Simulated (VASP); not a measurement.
VASP runs on FeBiO3 (space group R3c) share one base input (LDA (Ceperley-Alder, Perdew-Zunger) + U (Dudarev), plane waves, VASP's LDA PAW potentials (set 64)) and change the settings named in each case.

POSCAR:
```
FeBiO3
1
    2.7487960000     1.5870180000     4.5606410000
   -2.7487960000     1.5870180000     4.5606410000
    0.0000000000    -3.1740370000     4.5606410000
Fe Bi O
2 2 6
Direct
  0.2233400000   0.2233400000   0.2233400000
  0.7233400000   0.7233400000   0.7233400000
  0.4989330000   0.4989330000   0.4989330000
  0.9989330000   0.9989330000   0.9989330000
  0.0361500000   0.8848300000   0.4336800000
  0.4336800000   0.0361500000   0.8848300000
  0.8848300000   0.4336800000   0.0361500000
  0.9336800000   0.3848300000   0.5361500000
  0.3848300000   0.5361500000   0.9336800000
  0.5361500000   0.9336800000   0.3848300000
```

INCAR:
```
LDAUJ=0 0 0
LDAUU=5.3 0 0
ISIF=2   # forces and stress, cell fixed
LWAVE=.False.
ENCUT=400
LDAUTYPE=2   # Dudarev
ALGO=Normal
ISPIN=2   # spin-polarised
LCHARG=.False.
NELM=100   # most electronic steps
LREAL=.False.
LMAXMIX=4   # l cut-off of mixed one-centre charges
ISMEAR=-1   # Fermi-Dirac
LASPH=.True.   # aspherical one-centre terms
LDAU=.True.
PREC=Accurate
SYSTEM=FeBiO3
SIGMA=0.02   # width (eV)
LORBIT=11   # lm-projected
EDIFF=1E-6
LDAUL=2 -1 -1
```

### KPOINTS
```
Automatic mesh
0
Gamma
3 3 3
0 0 0
```

POTCAR, in this order: Fe Bi_d O (LDA.64 set). Program: vasp_std. The INCAR's line for the spin-polarised start is left out here.

| change | E(σ→0) (eV/atom) | pressure (GPa) | gap on the mesh (eV) |
|---|---|---|---|
| base run | -6.9275 | -3.21 | 1.74 |
| KPOINTS 12×12×12 Γ-centred mesh | -6.9272 | -3.15 | 1.74 |
| AEXX = 0.25, GGA = PE, HFSCREEN = 0.2, ISYM = 3, IVDW = 12, LDAU removed, LDAUJ removed, LDAUL removed, LDAUTYPE removed, LDAUU removed, LHFCALC = .TRUE., PRECFOCK = Fast, KPOINTS 2×2×2 Γ-centred mesh, POTCAR Fe Bi_d O (PBE.64 set) (refused) | - | - | - |
| EDIFF = 1E-08 | -6.9275 | -3.15 | 1.74 |
| KPOINTS 3×3×3 Γ-centred mesh shifted by (0.5, 0.5, 0.5) | -6.9277 | -3.11 | 1.85 |
 Energies of different potentials or functionals have different zeros. At this cut-off the stress carries a Pulay error, which pulls relaxed volumes low. The run has a spin-polarised start. The base run ended ferromagnetic (10 μB per cell), whereas real BiFeO3 is essentially a G-type antiferromagnet. Other spin orders were not tried in this run.

The structure comes from a computed database's FeBiO3 entry; how it stands against other phases isn't given here. The cell was not relaxed at this level, and it may have been scaled.
